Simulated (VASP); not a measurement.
# CNHO: constrained molecular dynamics

CNHO, molecule in box, 4 atoms in the cell. PBE, constrained or biased molecular dynamics; PAW potentials N, C, O, H (PBE set).

Held coordinates: R 1 2.

## Input

INCAR:
```
SYSTEM = HCNO
ALGO     = Normal         ! electronic algorithm
EDIFF    = 1E-5           ! SCF threshold, eV
ENCUT    = 400            ! plane-wave cutoff, eV
IBRION   = 0              ! ionic algorithm
ISIF     = 2              ! what is computed and relaxed
ISMEAR   = 0              ! smearing method
ISYM     = 0            
LBLUEOUT = .True.       
LCHARG   = .False.        ! write CHGCAR
LREAL    = .False.        ! projectors in reciprocal space
LWAVE    = .False.        ! write WAVECAR
MDALGO   = 2            
NELMIN   = 4            
NSW      = 40             ! ionic steps
POTIM    = 1.0            ! step
PREC     = Normal         ! precision mode
RANDOM_SEED= 133464 0 0   
SIGMA    = 0.02           ! smearing width, eV
SMASS    = 0            
TEBEG    = 350           
```

KPOINTS:
```
k-points
0
Gamma
  1 1 1
```

ICONST:
```
R 1 2 0
R 1 4 7
A 2 1 4 7
M 1 2 4 7
P 1 2 1 4 7
W 1 2 1.45 9 14 7
cX 1 7
X 2 7
```

POSCAR:
```
HCNO
1.0
    9.0000000000      0.0000000000      0.0000000000
    0.0000000000      8.0000000000      0.0000000000
    0.0000000000      0.0000000000      8.0000000000
N C O H
1 1 1 1
Direct
    0.5584888900      0.4367750000      0.4496250000
    0.4510111100      0.5057250000      0.5082500000
    0.3399555500      0.5662750000      0.5503750000
    0.6600444500      0.4337250000      0.5015500000
```

Commands:
```
cat potpaw_PBE.64/N/POTCAR potpaw_PBE.64/C/POTCAR potpaw_PBE.64/O/POTCAR potpaw_PBE.64/H/POTCAR > POTCAR
mpirun -np 1 vasp_gam > vasp.out
```

## Result

- Mean force dA/dxi (eV per unit): -1.14

The thermostat is set to 350 K; after its first fifth the run averages 382 K.

The constraints are off by 5.0e-06 at most, with SHAKETOL = 1e-05.

ICONST:
```
R 1 2 0
R 1 4 7
A 2 1 4 7
M 1 2 4 7
P 1 2 1 4 7
W 1 2 1.45 9 14 7
cX 1 7
X 2 7
```

REPORT:
```
MDALGO =   2
               SCALING =       0
                 CNEXP =     9.000   14.000
           EQUI_REGIME =      0
          SHAKEMAXITER =      1000
              SHAKETOL =   0.100000E-04
          SHAKETOLSOFT =   0.100000E-04
              SHAKESCA =    2.00000000
           RANDOM_SEED =            133464                0                0

   original number of atomic DOF:          9
   number of independent constraints:      1
   number of active DOF:                   8

========================================
         MD step No.       1
========================================

  Atomic velocities initialized by STEP_tb

  >Monit_coord
   mc> R          1.00427
   mc> A          2.18848
   mc> M          0.51550
   mc> P          1.20313
   mc> W          0.87434
   mc> cX         5.02640
   mc> X          0.45101

  SHAKE converged in   12 steps

  >Const_coord
   cc> R    1.20826   1.20826 -0.341515E-05

  >Blue_moon
        lambda        |z|^(-1/2)    GkT           |z|^(-1/2)*(lambda+GkT)
   b_m>  0.468424E+01  0.254262E+01 -0.525183E-14  0.119103E+02

  >Energies
                    E_tot             E_pot             E_kin               EPS                ES
[... 57 lines left out ...]
   mc> M          0.55207
   mc> P          1.14326
   mc> W          0.87434
   mc> cX         4.96587
   mc> X          0.45124

  SHAKE converged in   10 steps

  >Const_coord
   cc> R    1.20826   1.20826  0.321781E-05

  >Blue_moon
        lambda        |z|^(-1/2)    GkT           |z|^(-1/2)*(lambda+GkT)
   b_m> -0.110177E+01  0.254262E+01  0.122758E-13 -0.280139E+01

  >Energies
                    E_tot             E_pot             E_kin               EPS                ES
   e_b>   -0.27363698E+02   -0.27435640E+02    0.91237961E-01    0.16897179E-01   -0.34378230E-01

  >Temperature
               T_sim     T_inst
   tmprt>    350.000    264.692

  >Thermostat:
           s(n+1) sdot(n+1)      s(n)   sdot(n)        Qs
   s_b>  -0.10492   0.03592  -0.14248   0.03919   0.00262

           RANDOM_SEED =            133464               24                0
```

Limits: the run is only 0.04 ps long, so its averages are rough.

VASP 6.6.1 took 126 s on 1 core (Intel Xeon Platinum 8375C @ 2.90GHz (Ice Lake)), a shared host.
